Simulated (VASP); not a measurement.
# InSe in VASP: settings compared

InSe is run at these levels: PBEsol, HSE06; tasks: single point.

Program: VASP 6.6.1. These are calculated values, not measurements. Logs are shortened: lines on timing, memory, paths and dates and some standing lists are left out, and cuts for length are marked.

### 1 The cell of the first run

The cell holds a slab with vacuum, 8 atoms: a = 3.954 Å, b = 3.954 Å, c = 33.600 Å, α = 90.00°, β = 90.00°, γ = 120.00°.

### 2 Single point, PBEsol

The input, INCAR:

```
ALGO = Normal
EDIFF = 1E-7
ENCUT = 520
GGA = PS
ISIF = 2
ISMEAR = 0
LASPH = True
LCHARG = False
LREAL = False
LUSENCCL = False
LWAVE = False
NBANDS = 48
NELM = 100
PREC = Accurate
SIGMA = 0.01
```

The input, KPOINTS:

```
k-points
0
Gamma
  6 6 1
```

The input, POSCAR:

```
InSe
1.0
    3.9535258729      0.0000000000      0.0000000000
   -1.9767629365      3.4238538405      0.0000000000
    0.0000000000      0.0000000000     33.6000000000
In Se
4 4
Direct
    0.3333333333      0.6666666667      0.4192909157
    0.3333333333      0.6666666667      0.3373612623
    0.6666666667      0.3333333333      0.6626387377
    0.6666666667      0.3333333333      0.5807090843
    0.6666666667      0.3333333333      0.4578315745
    0.6666666667      0.3333333333      0.2987189529
    0.3333333333      0.6666666667      0.7012810471
    0.3333333333      0.6666666667      0.5421684255
```

Potentials or basis: VASP PAW PBE potentials, release 64 (In_d, Se).

The run is started by

```
> cat potpaw_PBE.64/In_d/POTCAR potpaw_PBE.64/Se/POTCAR > POTCAR
> mpirun -np 1 vasp_std > vasp.out
```

OUTCAR:

```text
EDIFF = 1E-7
   ENCUT = 520
   GGA = PS
   ISIF = 2
   ISMEAR = 0
   LASPH = True
   LREAL = False
   NELM = 100
   PREC = Accurate

 ion  position               nearest neighbor table
   1  0.333  0.667  0.419-   5 2.62   5 2.62   5 2.62   2 2.75
   2  0.333  0.667  0.337-   6 2.63   6 2.63   6 2.63   1 2.75
   3  0.667  0.333  0.663-   7 2.63   7 2.63   7 2.63   4 2.75
   4  0.667  0.333  0.581-   8 2.62   8 2.62   8 2.62   3 2.75
   5  0.667  0.333  0.458-   1 2.62   1 2.62   1 2.62
   6  0.667  0.333  0.299-   2 2.63   2 2.63   2 2.63
   7  0.333  0.667  0.701-   3 2.63   3 2.63   3 2.63
   8  0.333  0.667  0.542-   4 2.62   4 2.62   4 2.62

  LATTYP: Found a hexagonal cell.
 ALAT       =     3.9535258729
 C/A-ratio  =     8.4987429146

  Lattice vectors:

 A1 = (   3.9535258729,   0.0000000000,   0.0000000000)
 A2 = (  -1.9767629365,   3.4238538405,   0.0000000000)
 A3 = (   0.0000000000,   0.0000000000,  33.6000000000)

Analysis of symmetry for initial positions (statically):
=====================================================================
 Subroutine PRICEL returns:
 Original cell was already a primitive cell.

 Routine SETGRP: Setting up the symmetry group for a
 hexagonal supercell.

 Subroutine GETGRP returns: Found 12 space group operations
 (whereof 12 operations were pure point group operations)
 out of a pool of 24 trial point group operations.

The static configuration has the point symmetry D_3d.

Analysis of symmetry for dynamics (positions and initial velocities):
=====================================================================
 Subroutine PRICEL returns:
 Original cell was already a primitive cell.

 Routine SETGRP: Setting up the symmetry group for a
 hexagonal supercell.

 Subroutine GETGRP returns: Found 12 space group operations
 (whereof 12 operations were pure point group operations)
 out of a pool of 24 trial point group operations.

The dynamic configuration has the point symmetry D_3d.

 Subroutine INISYM returns: Found 12 space group operations
 (whereof 12 operations are pure point group operations),
 and found     1 'primitive' translations

----------------------------------------------------------------------------------------

                                     Primitive cell

  volume of cell :     454.8195

  direct lattice vectors                    reciprocal lattice vectors
     3.953525873  0.000000000  0.000000000     0.252938777  0.146034271 -0.000000000
    -1.976762936  3.423853841  0.000000000     0.000000000  0.292068542  0.000000000
     0.000000000  0.000000000 33.600000000     0.000000000 -0.000000000  0.029761905

  length of vectors
     3.953525873  3.953525873 33.600000000     0.292068542  0.292068542  0.029761905

  position of ions in fractional coordinates (direct lattice)
     0.333333333  0.666666667  0.419290916
     0.333333333  0.666666667  0.337361262
     0.666666667  0.333333333  0.662638738
     0.666666667  0.333333333  0.580709084
     0.666666667  0.333333333  0.457831574
     0.666666667  0.333333333  0.298718953
     0.333333333  0.666666667  0.701281047
     0.333333333  0.666666667  0.542168426

  ion indices of the primitive-cell ions
   primitive index   ion index
                 1           1
                 2           2
                 3           3
                 4           4
                 5           5
                 6           6
                 7           7
                 8           8

----------------------------------------------------------------------------------------

 KPOINTS: k-points

Automatic generation of k-mesh.
 Grid dimensions read from file:
 generate k-points for:    6    6    1

 Generating k-lattice:

  Cartesian coordinates                     Fractional coordinates (reciprocal lattice)
     0.042156463  0.024339045 -0.000000000     0.166666667  0.000000000  0.000000000
     0.000000000  0.048678090  0.000000000     0.000000000  0.166666667  0.000000000
     0.000000000 -0.000000000  0.029761905     0.000000000  0.000000000  1.000000000

  Length of vectors
     0.048678090  0.048678090  0.029761905

  Shift w.r.t. Gamma in fractional coordinates (k-lattice)
     0.000000000  0.000000000  0.000000000

 Subroutine IBZKPT returns following result:
 ===========================================

 Found      7 irreducible k-points:

 Following reciprocal coordinates:
            Coordinates               Weight
  0.000000  0.000000  0.000000      1.000000
  0.166667  0.000000  0.000000      6.000000
  0.333333  0.000000  0.000000      6.000000
  0.500000  0.000000  0.000000      3.000000
  0.166667  0.166667  0.000000      6.000000
  0.333333  0.166667  0.000000     12.000000
  0.333333  0.333333  0.000000      2.000000
   k-points           NKPTS =      7   k-points in BZ     NKDIM =      7   number of bands    NBANDS=     48
   number of dos      NEDOS =    301   number of ions     NIONS =      8
   total plane-waves  NPLWV = 225000
   dimension x,y,z NGX =    30 NGY =   30 NGZ =  250
   dimension x,y,z NGXF=    60 NGYF=   60 NGZF=  500
   ions per type =               4   4
   NGX,Y,Z   is equivalent  to a cutoff of  12.62, 12.62, 12.37 a.u.
   NGXF,Y,Z  is equivalent  to a cutoff of  25.23, 25.23, 24.74 a.u.
 SYSTEM =  unknown system
   PREC   = accura    normal or accurate (medium, high low for compatibility)
   ISTART =      0    job   : 0-new  1-cont  2-samecut
   ICHARG =      2    charge: 1-file 2-atom 10-const
   ISPIN  =      1    spin polarized calculation?
   LNONCOLLINEAR =      F non collinear calculations
   LSORBIT =      F    spin-orbit coupling
   LASPH  =      T    aspherical Exc in radial PAW
   ENCUT  =  520.0 eV  38.22 Ry    6.18 a.u.   7.35  7.35 62.47*2*pi/ulx,y,z
   NELM   =    100;   NELMIN=  2; NELMDL= -5     # of ELM steps
   EDIFF  = 0.1E-06   stopping-criterion for ELM
   LREAL  =      F    real-space projection
   EDIFFG = 0.1E-05   stopping-criterion for IOM
   NSW    =      0    number of steps for IOM
   IBRION =     -1    ionic relax: 0-MD 1-quasi-New 2-CG
   NFREE  =      0    steps in history (QN), initial steepest desc. (CG)
   ISIF   =      2    stress and relaxation
   ISYM   =      2    0-nonsym 1-usesym 2-fastsym
   POTIM  = 0.5000    time-step for ionic-motion
   TEBEG  =    0.0;   TEEND  =   0.0 temperature during run
   PSTRESS=    0.0 pullay stress
   NELECT =      76.0000    total number of electrons
   NUPDOWN=      -1.0000    fix difference up-down
   EMIN   =  10.00;   EMAX   =-10.00  energy-range for DOS
   EFERMI =   0.00;   METHOD = LEGACY
   ISMEAR =     0;   SIGMA  =   0.01  broadening in eV -4-tet -1-fermi 0-gaus
   EFERMI_NEDOS =   21; number of points for ismear=-14 and -15
   IALGO  =     38    algorithm
   IMIX   =      4    mixing-type and parameters
     AMIX     =   0.40;   BMIX     =  1.00
     AMIX_MAG =   1.60;   BMIX_MAG =  1.00
  volume/ion in A,a.u.               =      56.85       383.66
  Fermi-wavevector in a.u.,A,eV,Ry     =   0.901709  1.703983 11.062610  0.813079
  Thomas-Fermi vector in A             =   2.024823
   LORBIT       =      0    0 simple, 1 ext, 2 COOP (PROOUT), +10 PAW based schemes
   GGA     = PS    functional components
   LHFCALC =     F    Hartree Fock is set to
   AEXX    =    0.0000 exact exchange contribution
   IVDW    =     0    specifies the selected vdW correction
   LEPSILON=     F    determine dielectric tensor
   LRPA    =     F    only Hartree local field effects (RPA)
 non-spin polarized calculation
 Gauss-broadening in eV      SIGMA  =   0.01
  energy-cutoff  :      520.00
  volume of cell :      454.82
 maximum number of plane-waves:     12359
 NGX is ok and might be reduce to    30
   NGX = 15   NGY = 15   NGZ =125

 number of electron      75.9999986 magnetization

 Free energy of the ion-electron system (eV)
  ---------------------------------------------------
  ext. energy  EPLUGINS =         0.00000000
  ---------------------------------------------------
  free energy    TOTEN  =       -31.09810168 eV

  energy without entropy =      -31.09810168  energy(sigma->0) =      -31.09810168

 E-fermi :  -0.9083     XC(G=0):  -4.8717

 val. band max:       -0.9578574957   @ k =   0.1667   0.0000   0.0000
 cond. band min:       0.2590796117   @ k =   0.0000   0.0000   0.0000
 fundamental gap:      1.2169371075
 Fermi energy:        -0.9083206667

 k-point     1 :       0.0000    0.0000    0.0000
  band No.  band energies     occupation
      1     -15.2864      2.00000
      2     -15.2859      2.00000
      3     -15.0772      2.00000
      4     -15.0772      2.00000
      5     -15.0768      2.00000
      6     -15.0768      2.00000
[... 40 lines left out ...]
     47       4.3708      0.00000
     48       4.3841      0.00000

 k-point     2 :       0.1667    0.0000    0.0000
  band No.  band energies     occupation
      1     -15.2934      2.00000
      2     -15.2919      2.00000
      3     -15.1858      2.00000
      4     -15.1722      2.00000
      5     -15.1096      2.00000
      6     -15.1007      2.00000
[... 40 lines left out ...]
     47       4.1229      0.00000
     48       4.2664      0.00000

 k-point     3 :       0.3333    0.0000    0.0000
  band No.  band energies     occupation
      1     -15.3914      2.00000
      2     -15.3806      2.00000
      3     -15.2690      2.00000
      4     -15.2588      2.00000
      5     -15.2241      2.00000
      6     -15.2217      2.00000
[... 40 lines left out ...]
     47       4.0399      0.00000
     48       4.2378      0.00000

 k-point     4 :       0.5000    0.0000    0.0000
  band No.  band energies     occupation
      1     -15.4444      2.00000
      2     -15.4382      2.00000
      3     -15.3253      2.00000
      4     -15.3200      2.00000
      5     -15.2206      2.00000
      6     -15.2189      2.00000
[... 40 lines left out ...]
     47       3.9071      0.00000
     48       4.1911      0.00000

 k-point     5 :       0.1667    0.1667    0.0000
  band No.  band energies     occupation
      1     -15.3573      2.00000
      2     -15.3465      2.00000
      3     -15.2374      2.00000
      4     -15.2211      2.00000
      5     -15.2206      2.00000
      6     -15.2197      2.00000
[... 40 lines left out ...]
     47       4.0680      0.00000
     48       4.1689      0.00000

 k-point     6 :       0.3333    0.1667    0.0000
  band No.  band energies     occupation
      1     -15.4315      2.00000
      2     -15.4243      2.00000
      3     -15.3164      2.00000
      4     -15.3110      2.00000
      5     -15.2209      2.00000
      6     -15.2194      2.00000
[... 40 lines left out ...]
     47       3.9558      0.00000
     48       4.3130      0.00000

 k-point     7 :       0.3333    0.3333    0.0000
  band No.  band energies     occupation
      1     -15.4401      2.00000
      2     -15.4401      2.00000
      3     -15.3316      2.00000
      4     -15.3316      2.00000
      5     -15.2174      2.00000
      6     -15.2174      2.00000
[... 40 lines left out ...]
     47       5.3536      0.00000
     48       5.3536      0.00000

------------------------ aborting loop because EDIFF is reached ----------------------------------------

  FORCE on cell =-STRESS in cart. coord.  units (eV):
  Direction    XX          YY          ZZ          XY          YZ          ZX
  --------------------------------------------------------------------------------------
  -------------------------------------------------------------------------------------
  Total        2.1356357      2.1356357      1.6395053     -0.0000000      0.0000000     -0.0000000
  in kB        7.5231318      7.5231318      5.7754301     -0.0000000      0.0000000     -0.0000000
  external PRESSURE =       6.9405646 kB  Pullay stress =       0.0000000 kB

 VOLUME and BASIS-vectors are now :
 -----------------------------------------------------------------------------
  energy-cutoff  :      520.00
  volume of cell :      454.82
      direct lattice vectors                 reciprocal lattice vectors
     3.953525873  0.000000000  0.000000000     0.252938777  0.146034271 -0.000000000
    -1.976762936  3.423853841  0.000000000     0.000000000  0.292068542  0.000000000
     0.000000000  0.000000000 33.600000000     0.000000000 -0.000000000  0.029761905

 POSITION                                       TOTAL-FORCE (eV/Angst)
 -----------------------------------------------------------------------------------
     -0.00000      2.28257     14.08817        -0.000000      0.000000     -0.048158
     -0.00000      2.28257     11.33534        -0.000000      0.000000     -0.032971
      1.97676      1.14128     22.26466         0.000000     -0.000000      0.032971
      1.97676      1.14128     19.51183        -0.000000      0.000000      0.048158
      1.97676      1.14128     15.38314        -0.000000     -0.000000      0.012845
      1.97676      1.14128     10.03696         0.000000     -0.000000     -0.082058
     -0.00000      2.28257     23.56304        -0.000000      0.000000      0.082058
     -0.00000      2.28257     18.21686         0.000000      0.000000     -0.012845
 -----------------------------------------------------------------------------------
    total drift:                               -0.000000      0.000000      0.000000

  FREE ENERGIE OF THE ION-ELECTRON SYSTEM (eV)
  ---------------------------------------------------
  free  energy   TOTEN  =       -31.0981016766 eV

  energy  without entropy=      -31.0981016766  energy(sigma->0) =      -31.09810168
```

Wall time 60 s (1 × NVIDIA H100 80GB with 1 thread of Intel Xeon Platinum 8481C at 2.70GHz (Sapphire Rapids), shared host); peak memory 1.4 GiB.

Results:

```
Free energy            : -31.0981 eV
Largest force          : 0.082 eV/Å
Band gap on the k mesh : 1.22 eV (least direct gap 1.27 eV)
```

Forces in eV/Å, atoms in the order of the input:
```
In   0.000  0.000 -0.048
In   0.000  0.000 -0.033
In   0.000  0.000  0.033
In   0.000  0.000  0.048
Se   0.000  0.000  0.013
Se   0.000  0.000 -0.082
Se   0.000  0.000  0.082
Se   0.000  0.000 -0.013
```

Caveat: there is no dipole correction, which matters where the two faces differ; the PAW data sets were made with another functional, which shifts forces and pressure a little; spin-orbit coupling is left out, which moves the levels of the heavy elements.

(Continued in part 2 of 2.)
